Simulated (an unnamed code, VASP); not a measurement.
**SiGeC2 (CuAu-ordered zincblende type (invented)): VASP beside the unnamed code**

One calculation is typed for both programs; each brings its own data sets. How far apart do they land? The cell is generated by rule, not measured, and may not be a known phase. The structure shown is the end of the unnamed-code relaxation below.

Calculated with the unnamed code; plane waves, with VASP 6.6.1 beside it; PBEsol.

**1. Set-up**

Symmetry: P-4m2, No. 115, tetragonal system. Conventional cell: a = 3.125 Å, b = 3.125 Å, c = 4.407 Å, α = 90.00°, β = 90.00°, γ = 90.00°. Nearest to Si lie 4 C at 1.88 Å. Ge has 4 C at 1.95 Å nearest. Nearest to C lie 2 Si at 1.88 Å and 2 Ge at 1.95 Å. Farther neighbours are not listed.

**2. The unnamed code: relaxation, PBEsol**

The unnamed code runs on its default PAW (the set named soft_2) files.

This run makes the geometry at which the two programs are then compared.

File input.yaml:

```yaml
crystal:
  lattice:
    - [3.1241131656, 0.0, 0.0]
    - [0.0, 3.1241131656, 0.0]
    - [0.0, 0.0, 4.4079814704]
  atoms:
    - { symbol: Si, position: [0.0, 0.0, 0.0] }
    - { symbol: Ge, position: [0.5, 0.5, 0.5] }
    - { symbol: C, position: [0.0, 0.5, 0.2363449549] }
    - { symbol: C, position: [0.5, 0.0, 0.7636550451] }
kpoints:
  mp_grid: { grid: [8, 8, 6] }
hamiltonian:
  xc: pbesol
scf:
  occupations: { method: gaussian, width: 0.02 }
output:
  forces: true
  stress: true
  eigenvalues: true
relax:
  adjacent_minimum: "off"
  f_tol: 0.001
  max_steps: 60
  cell: { stress_tol: 0.02, fix: [volume] }
```

On the command line:

```sh
> dft run input.yaml --threads 4 --pin off --max-ram 8192MiB --backend cpu --events-out ev --progress --plain --runs-dir out
```

Numbers of over 12 decimals in the logs are rounded to 6 here.

Log:

```text
Engine: dft, aarch64-unknown-linux-gnu
Pseudopotentials: kind: paw
Pseudopotential: Si, paw, valence charge 4, recommended cutoff 420 eV (normal), Si.paw
Pseudopotential: Ge, paw, valence charge 14, recommended cutoff 420 eV (normal), Ge.paw
Pseudopotential: C, paw, valence charge 4, recommended cutoff 420 eV (normal), C.paw
Functional definition: PBEsol
  exchange = pbesol_x
  correlation = pbesol_c
Crystal: 4 atoms, lattice volume = 43.022 Å³
Basis set: ecut = 420 eV, 855 PW (Γ), exchange–correlation on 48×48×60 points (8 copies of the dense FFT grid, shifted against one another)
Bands: 17, of which v1, the nominal top of the filled ones, is band 13 counted from 1 (12 counted from 0)
Symmetry: 8 space group operations
Space group: P-4m2 (ITA 115), of the structure as read, at distance tolerance 3.5e-5 Å
k-points: 60 of 384 (time reversal used)
Non-local potential: Si, projectors of the file, l = 0: 2, l = 1: 2, l = 2: 2
Non-local potential: Ge, projectors of the file, l = 0: 2, l = 1: 2, l = 2: 3, l = 3: 1
Non-local potential: C, projectors of the file, l = 0: 2, l = 1: 2, l = 2: 1
PAW form: soft (Blöchl's): semilocal exchange-correlation on the pseudo side does not see the compensation charge
PAW frozen core: Si, regenerated for the run's functional, and the local potential with it (the file was generated under x = pbe(κ = 0.804, μ = 0.219515), c = pbe(β = 0.066725))
PAW frozen core: Ge, regenerated for the run's functional, and the local potential with it (the file was generated under x = pbe(κ = 0.804, μ = 0.219515), c = pbe(β = 0.066725))
PAW frozen core: C, regenerated for the run's functional, and the local potential with it (the file was generated under x = pbe(κ = 0.804, μ = 0.219515), c = pbe(β = 0.066725))
PAW one-centre angular grid: Si, 110 points (default); XC on 64 Gauss nodes
PAW one-centre angular grid: Ge, 590 points (default); XC on 64 Gauss nodes
PAW one-centre angular grid: C, 110 points (default); XC on 64 Gauss nodes
Initial density: superposition of atomic densities (neutral atoms: chi_scale 0, normalization atom), corrected by the library's trained network
Initial wavefunctions: pseudopotential atomic-orbital guess
Functional: x = pbesol(κ = 0.804, μ = 0.123457), c = pbesol(β = 0.046)
SCF iter   1: F=—  HF=-5368.100824 eV  |F-HF|=—  |Δ(HF+E_count)|=         —  Δρ=9.59e-3  dr2=4.67e-2  ethr=1.77e-3  ⟨swp⟩=5.7  Hψ=5518  notcnv=0
preconditioner: auto → none  [insulator: Δε(μ)=1.243 eV  Ē_g=18.655 eV  σ=0.020 eV  W_gap=1.00  n_scr=14 (ndim 8)  ℏωp=28.9 eV  f_vac=0.000  D(μ)=0.00/eV (n_scr^D=0)  ε∞_Penn≈3.4]
SCF iter   2: F=—  HF=-5368.087262 eV  |F-HF|=—  |Δ(HF+E_count)|=   1.36e-2  Δρ=3.08e-3  dr2=3.74e-3  ethr=1.80e-4  ⟨swp⟩=2.0  Hψ=2067  notcnv=0
SCF iter   3: F=—  HF=-5368.085992 eV  |F-HF|=—  |Δ(HF+E_count)|=   1.27e-3  Δρ=8.74e-4  dr2=1.69e-4  ethr=1.44e-5  ⟨swp⟩=2.1  Hψ=1921  notcnv=0
SCF iter   4: F=—  HF=-5368.085984 eV  |F-HF|=—  |Δ(HF+E_count)|=   8.70e-6  Δρ=3.21e-4  dr2=2.04e-5  ethr=6.51e-7  ⟨swp⟩=2.2  Hψ=1308  notcnv=0
SCF iter   5: F=—  HF=-5368.085999 eV  |F-HF|=—  |Δ(HF+E_count)|=   1.54e-5  Δρ=6.30e-5  dr2=1.32e-6  ethr=7.83e-8  ⟨swp⟩=2.0  Hψ=1341  notcnv=0
SCF iter   6: F=-5368.085999 eV  HF=-5368.085999 eV  |F-HF|=2.92e-8  |Δ(HF+E_count)|=   1.43e-8  Δρ=1.54e-5  dr2=4.43e-8  ethr=3.85e-10  ⟨swp⟩=6.0  Hψ=4802  notcnv=0
SCF 1 converged in 6 iterations: F = -5368.085999 eV  dr2 = 4.43e-8
  greatest PAW one-centre occupation: 0.999 electrons in one spin orbital (limit 2), on the Ge atom at site 1 (counted from 0), in its partial waves of l = 2
relax step   1: F+E_penalty+E_count = -5368.08599910 eV  Δ(F+E_penalty+E_count) = +0.000e0 eV  max|allowed force component| = 2.452e-3 eV/Å  Δτ_max = 0.0000 Å  P = +6.604 GPa  Ω = 43.022 Å³  fix = [volume]  reactions: volume +6.604 GPa  (6 SCF iters, dr2 threshold 1.00e-7 eV, accepted)
[...]
relax step   2: F+E_penalty+E_count = -5368.08600284 eV  Δ(F+E_penalty+E_count) = -3.742e-6 eV  max|allowed force component| = 2.499e-4 eV/Å  Δτ_max = 0.0000 Å  P = +6.603 GPa  Ω = 43.022 Å³  energy of the carried Pulay correction = +1.070e-16 eV  fix = [volume]  reactions: volume +6.603 GPa  (3 SCF iters, dr2 threshold 1.09e-8 eV, accepted)
[...]
relax step   3: F+E_penalty+E_count = -5368.08600208 eV  Δ(F+E_penalty+E_count) = +7.668e-7 eV  max|allowed force component| = 3.349e-4 eV/Å  Δτ_max = 0.0000 Å  P = +6.603 GPa  Ω = 43.022 Å³  fix = [volume]  reactions: volume +6.603 GPa  stress off target by 6.70e-3 GPa on what of the cell is left free  SCF on the basis re-selected at this cell (its energy is not comparable with the rows above)  (5 SCF iters)
basis re-selected at this cell: Δ(F+E_penalty+E_count) = +7.668e-7 eV, ΔP = +0.000 GPa vs the last step (what re-selecting the basis moved, of the pressure what is left beyond the Pulay correction that the steps carried, after the strain that the cell walked since its last selection, with what the two solves' SCF thresholds leave and, on support functions, any second-order correction that the steps lacked; it is no m [...]
SCF converged after 5 iterations
Free energy (F): -5368.086002 eV
Harris-Foulkes:  -5368.086002 eV  (|F-HF|=1.82e-12)
Internal energy: -5368.086002 eV  (E = F + TS)
E sigma→0 (E₀):  -5368.086002 eV
Fermi energy:    11.559452 eV
--- Per-component energies (eV) ---
  E_band       = -56.367181
  E_kinetic    = 339.736807
  E_local      = -2614.607146  (includes V_loc(G=0)·N_el)
  E_nonlocal   = 502.821174
  E_hartree    = 1142.623727
  E_xc         = -228.826216
  E_vxc        = -235.355344  (∫ρ·V_xc dr)
  E_paw        = -2671.640805  (= ΣΔE_a)
  E_vpaw       = -334.210437  (= ΣTr[D̂ρ^β])
  E_aug_tail   = 0.000286  (compensation charges beyond the density's cutoff)
  E_ewald      = -1839.185528
  E_core_change = 0.991698  (= ΣΔE_core)
  E_smearing   = -0.000000  (= −TS)
  E_closure    = 0.000000  (closes the sum)
  Σ components = -5368.086002   (vs F -5368.086002, Δ=0.00e0)
--- Forces (eV/Å), atoms counted from 1 ---
  atom   1  Si    -0.00000000     0.00000000     0.00000000
  atom   2  Ge     0.00000000     0.00000000     0.00000000
  atom   3  C      0.00000000     0.00000000     0.00033490
  atom   4  C      0.00000000    -0.00000000    -0.00033490
  max |Σ_I F_I| component: 4.16e-17 eV/Å
--- Stress (GPa, compression-positive) ---
        6.599798      -0.000000      -0.000000
       -0.000000       6.599798      -0.000000
       -0.000000      -0.000000       6.609854
  P = ⅓ Tr σ = 6.6031 GPa (66.031 kbar)
--- Band table (eV; the first three rows and the last of 60) ---
  k-point 0: bands = [... 9 lower, 7.2819, 10.5136, 10.8784, 10.8784, 12.6378, 14.5532, 15.9325, 17.7198]
  k-point 1: bands = [... 9 lower, 7.4420, 10.0645, 10.4928, 10.4928, 12.7167, 14.8471, 16.4165, 17.2027]
  k-point 2: bands = [... 9 lower, 7.9011, 8.8751, 9.6471, 9.6471, 13.3278, 15.5844, 15.9412, 17.2066]
  k-point 59: bands = [... 9 lower, 5.5087, 5.8340, 5.8340, 5.8787, 16.1667, 16.1667, 18.6936, 19.9761]
--- Relaxed structure (2 steps of the walk, 2 accepted, 1 SCFs on fresh bases) ---
  F+E_penalty+E_count = -5368.08600208 eV   max|allowed force component| = 3.349e-4 eV/Å   (the final SCF, on the basis selected at the relaxed cell)
  cell:  # Å, volume = 43.0223 Å³
    - [3.124626, 0, 0]
    - [0, 3.124626, 0]
    - [1.0030791304341592e-19, 0, 4.406536]
  atoms:
    - { symbol: Si, position: [0, 0, 0] }
    - { symbol: Ge, position: [0.5, 0.5, 0.500000] }
    - { symbol: C, position: [0, 0.5, 0.236353] }
    - { symbol: C, position: [0.5, 0, 0.763647] }
```

It took 3.2 s on 4 threads of Arm Neoverse V2, shared host; peak memory 0.4 GiB.

**3. VASP: single point, PBEsol, pair 1**

The same cell, functional, mesh and smearing now go to VASP, with its own data sets.

Lines of VASP's logs that name or quote its potential files are left out.

File INCAR:

```
SYSTEM = SiGeC2
PREC = Accurate
ENCUT = 600
EDIFF = 1E-06
NELM = 120
ISMEAR = 0
SIGMA = 0.02
LREAL = .FALSE.
ALGO = Normal
GGA = PS
NBANDS = 19
LORBIT = 11
LWAVE = .FALSE.
LCHARG = .FALSE.
ISIF = 2
LASPH = .TRUE.
GGA_COMPAT = .FALSE.
EFERMI = MIDGAP
KPAR = 2
```

File POSCAR:

```
SiGeC2
1.0
    3.1246255232      0.0000000000      0.0000000000
    0.0000000000      3.1246255232      0.0000000000
    0.0000000000      0.0000000000      4.4065359996
Si Ge C
1 1 2
Direct
    0.0000000000      0.0000000000      0.0000000000
    0.5000000000      0.5000000000      0.5000000000
    0.0000000000      0.5000000000      0.2363533366
    0.5000000000      0.0000000000      0.7636466634
```

File KPOINTS:

```
Automatic mesh
0
Gamma
8 8 6
0 0 0
```

Potentials, in the order of the species: Si, Ge_d and C (PBE family, release 64).

On the command line:

```sh
> mpirun -np 2 vasp_std
```

Log:

```text
[banner, memory and clock lines left out]
running    2 mpi-ranks, on    1 nodes
 distrk:  each k-point on    1 cores,    2 groups
 distr:  one band on    1 cores,    1 groups

 POSCAR found type information on POSCAR SiGeC
 POSCAR found :  3 types and       4 ions
|                                                                             |
|               ----> ADVICE to this user running VASP <----                  |
|                                                                             |
|     You enforced a specific xc type in the INCAR file but a different       |
|     [... a line on the potential file left out ...]
|     I HOPE YOU KNOW WHAT YOU ARE DOING!                                     |
|                                                                             |

 LDA part: xc-table for (Slater+PW92), standard interpolation
 POSCAR, INCAR and KPOINTS ok, starting setup
 FFT: planning ... GRIDC
 FFT: planning ... GRID_SOFT
 FFT: planning ... GRID
 WAVECAR not read
 entering main loop
       N       E                     dE             d eps       ncg     rms          rms(c)
DAV:   1     0.185359177344E+03    0.18536E+03   -0.14048E+04  2671   0.313E+03
DAV:   2    -0.704328445112E+01   -0.19240E+03   -0.18256E+03  2489   0.652E+02
DAV:   3    -0.322436268939E+02   -0.25200E+02   -0.24903E+02  2579   0.133E+02
DAV:   4    -0.332059364285E+02   -0.96231E+00   -0.96026E+00  3223   0.257E+01
DAV:   5    -0.332164698888E+02   -0.10533E-01   -0.10531E-01  2826   0.298E+00    0.113E+01
DAV:   6    -0.298300529962E+02    0.33864E+01   -0.10013E+01  3161   0.273E+01    0.479E+00
DAV:   7    -0.297369605960E+02    0.93092E-01   -0.10546E+00  2775   0.565E+00    0.234E+00
DAV:   8    -0.297070868264E+02    0.29874E-01   -0.73846E-02  3059   0.364E+00    0.402E-01
DAV:   9    -0.297046213711E+02    0.24655E-02   -0.11468E-02  3556   0.126E+00    0.135E-01
DAV:  10    -0.297046977003E+02   -0.76329E-04   -0.91759E-04  3119   0.398E-01    0.629E-02
DAV:  11    -0.297047149507E+02   -0.17250E-04   -0.73819E-05  2923   0.760E-02    0.175E-02
DAV:  12    -0.297047124194E+02    0.25313E-05   -0.87304E-06  3153   0.546E-02    0.773E-03
DAV:  13    -0.297047125114E+02   -0.92005E-07   -0.13775E-06  1571   0.157E-02
   1 F= -.29704713E+02 E0= -.29704713E+02  d E =0.000000E+00
```

From OUTCAR (step 3):

```text
ion  position               nearest neighbor table
   1  0.000  0.000  0.000-   3 1.88   4 1.88   3 1.88   4 1.88
   2  0.500  0.500  0.500-   3 1.95   4 1.95   4 1.95   3 1.95
   3  0.000  0.500  0.236-   1 1.88   1 1.88   2 1.95   2 1.95
   4  0.500  0.000  0.764-   1 1.88   1 1.88   2 1.95   2 1.95

  LATTYP: Found a simple tetragonal cell.
 ALAT       =     3.1246255232
 C/A-ratio  =     1.4102605150

 Subroutine GETGRP returns: Found  8 space group operations
 (whereof  8 operations were pure point group operations)

The static configuration has the point symmetry D_2d.

 Found     60 irreducible k-points:

   k-points           NKPTS =     60   k-points in BZ     NKDIM =     60   number of bands    NBANDS=     19

   dimension x,y,z NGX =    28 NGY =   28 NGZ =   36
   dimension x,y,z NGXF=    56 NGYF=   56 NGZF=   72

   ENCUT  =  600.0 eV  44.10 Ry    6.64 a.u.   6.24  6.24  8.80*2*pi/ulx,y,z

   NELECT =      26.0000    total number of electrons

 k-points in reciprocal lattice and weights: Automatic mesh
   0.00000000  0.00000000  0.00000000       0.003
   0.12500000  0.00000000  0.00000000       0.010
   0.25000000  0.00000000  0.00000000       0.010
   0.37500000  0.00000000  0.00000000       0.010
   0.50000000  0.00000000  0.00000000       0.005
   0.12500000  0.12500000  0.00000000       0.010
   0.25000000  0.12500000  0.00000000       0.021
   0.37500000  0.12500000  0.00000000       0.021
   0.50000000  0.12500000  0.00000000       0.010
[...]
0.50000000  0.37500000  0.50000000       0.010
   0.50000000  0.50000000  0.50000000       0.003

 average (electrostatic) potential at core
       1 -80.5154       2 -70.3948       3 -45.6978       4 -45.6978

 E-fermi :   8.5586

 k-point     1 :       0.0000    0.0000    0.0000
  band No.  band energies     occupation
    ...
      9       4.2813      2.00000
     10       4.2813      2.00000
     11       7.5115      2.00000
     12       7.8791      2.00000
     13       7.8791      2.00000
     14       9.6389      0.00000
     15      11.5564      0.00000
     16      12.9488      0.00000
     17      14.7194      0.00000
     18      14.7194      0.00000
    ...

 k-point     2 :       0.1250    0.0000    0.0000
  band No.  band energies     occupation
    ...
      9       3.2824      2.00000
     10       4.4413      2.00000
     11       6.8715      2.00000
     12       7.2667      2.00000
     13       7.8318      2.00000
     14      10.0865      0.00000
     15      12.4915      0.00000
     16      13.4459      0.00000
     17      14.6774      0.00000
     18      14.8608      0.00000
    ...

 k-point     3 :       0.2500    0.0000    0.0000
  band No.  band energies     occupation
    ...
      9       2.0473      2.00000
     10       4.8996      2.00000
     11       5.0001      2.00000
     12       6.1545      2.00000
     13       7.6330      2.00000
     14      10.8416      0.00000
     15      13.9263      0.00000
     16      14.3812      0.00000
     17      15.2425      0.00000
     18      15.3924      0.00000
    ...

  Total        1.7661721      1.7661721      1.7601238      0.0000000     -0.0000000      0.0000000
  in kB       65.7734065     65.7734065     65.5481643      0.0000000     -0.0000000      0.0000000
  external PRESSURE =      65.6983258 kB  Pullay stress =       0.0000000 kB

  energy-cutoff  :      600.00
  volume of cell :       43.02
      direct lattice vectors                 reciprocal lattice vectors
     3.124625523  0.000000000  0.000000000     0.320038351  0.000000000  0.000000000
     0.000000000  3.124625523  0.000000000     0.000000000  0.320038351  0.000000000
     0.000000000  0.000000000  4.406536000     0.000000000  0.000000000  0.226935625

 POSITION                                       TOTAL-FORCE (eV/Angst)
 -----------------------------------------------------------------------------------
      0.00000      0.00000      0.00000         0.000000     -0.000000     -0.000000
      1.56231      1.56231      2.20327         0.000000      0.000000     -0.000000
      0.00000      1.56231      1.04150         0.000000     -0.000000      0.033781
      1.56231      0.00000      3.36504         0.000000     -0.000000     -0.033781
 -----------------------------------------------------------------------------------
    total drift:                                0.000000      0.000000      0.000000

  FREE ENERGIE OF THE ION-ELECTRON SYSTEM (eV)
  ---------------------------------------------------
  free  energy   TOTEN  =       -29.7047125114 eV

  energy  without entropy=      -29.7047125114  energy(sigma->0) =      -29.70471251

 total charge
# of ion       s       p       d       tot
------------------------------------------
    1        0.710   0.984   0.000   1.695
    2        1.060   1.446  10.222  12.728
    3        0.832   1.667   0.000   2.499
    4        0.832   1.667   0.000   2.499
--------------------------------------------------
tot          3.434   5.764  10.222  19.420

[... 3 further parts left out ...]
```

The run ends at a pressure of 6.57 GPa, with forces up to 0.034 eV/Å.

**4. Differences**

Known differences besides the potentials themselves: the cutoff is 420 eV in the unnamed code and 600 eV in VASP; the unnamed code makes its cores anew for this functional, VASP keeps those of its PBE data sets; the unnamed code's pressure holds a Pulay correction, VASP's none. Total energies have different zeros and are not compared.

Both answers:

```csv
quantity,unnamed code,VASP,difference
pressure (GPa),6.60,6.57,+0.03
gap on the k mesh (eV),1.362,1.359,+0.003
```

The largest component of a force difference here is 33 meV/Å. A gap on the mesh is an upper bound, since the band edges may lie between its points.

**5. The unnamed code: relaxation, PBEsol**

This run makes the geometry at which the two programs are then compared. The cell compared in this pair holds 41.69 Å³, against 43.02 Å³ for the pair before.

The structure compared here is the end of the unnamed-code relaxation.

input.yaml, as its differences from that of step 2:

```diff
@@ -2,5 +2,5 @@
   lattice:
-    - [3.1241131656, 0.0, 0.0]
-    - [0.0, 3.1241131656, 0.0]
-    - [0.0, 0.0, 4.4079814704]
+    - [3.0915679534, 0.0, 0.0]
+    - [0.0, 3.0915679534, 0.0]
+    - [0.0, 0.0, 4.3620616574]
   atoms:
```

On the command line:

```sh
> dft run input.yaml --threads 4 --pin off --max-ram 8192MiB --backend cpu --events-out ev --progress --plain --runs-dir out
```

Log:

```text
[...]
Crystal: 4 atoms, lattice volume = 41.692 Å³
Basis set: ecut = 420 eV, 823 PW (Γ), exchange–correlation on 48×48×60 points (8 copies of the dense FFT grid, shifted against one another)
Bands: 17, of which v1, the nominal top of the filled ones, is band 13 counted from 1 (12 counted from 0)
Symmetry: 8 space group operations
[...]
k-points: 60 of 384 (time reversal used)
[...]
--- Relaxed structure (2 steps of the walk, 2 accepted, 1 SCFs on fresh bases) ---
[...]
cell:  # Å, volume = 41.6917 Å³
    - [3.092576, 0.0, 0]
    - [0.0, 3.092576, 0.0]
    - [0, 0.0, 4.359218]
  atoms:
    - { symbol: Si, position: [0, 0.0, 0.0] }
    - { symbol: Ge, position: [0.5, 0.5, 0.5] }
    - { symbol: C, position: [0, 0.5, 0.236350] }
    - { symbol: C, position: [0.5, 0.0, 0.763650] }
[key lines of the parts left out:]
SCF converged after 6 iterations
Free energy (F): -5368.000051 eV
Fermi energy:    12.015434 eV
P = ⅓ Tr σ = 14.2950 GPa (142.950 kbar)
```

The job ended after 3.2 s (4 threads of Arm Neoverse V2, shared host; peak memory 0.39 GiB).

(Part 1 of 2 ends here.)

[Lines on the potential files, build, host, timing and source positions are cut from VASP's logs without a mark.]

[Logs are printed without paths, hosts, clocks, repeated set-up lines and the standing remarks that a program may print on its own settings, such as how far it seeks lower states.]

[Hosts, paths, dates, database ids (printed as entryN), source tags and the programs' standing remarks are cut or masked in the printed files.]

[VASP runs that did not converge can be left out without a line of their own.]
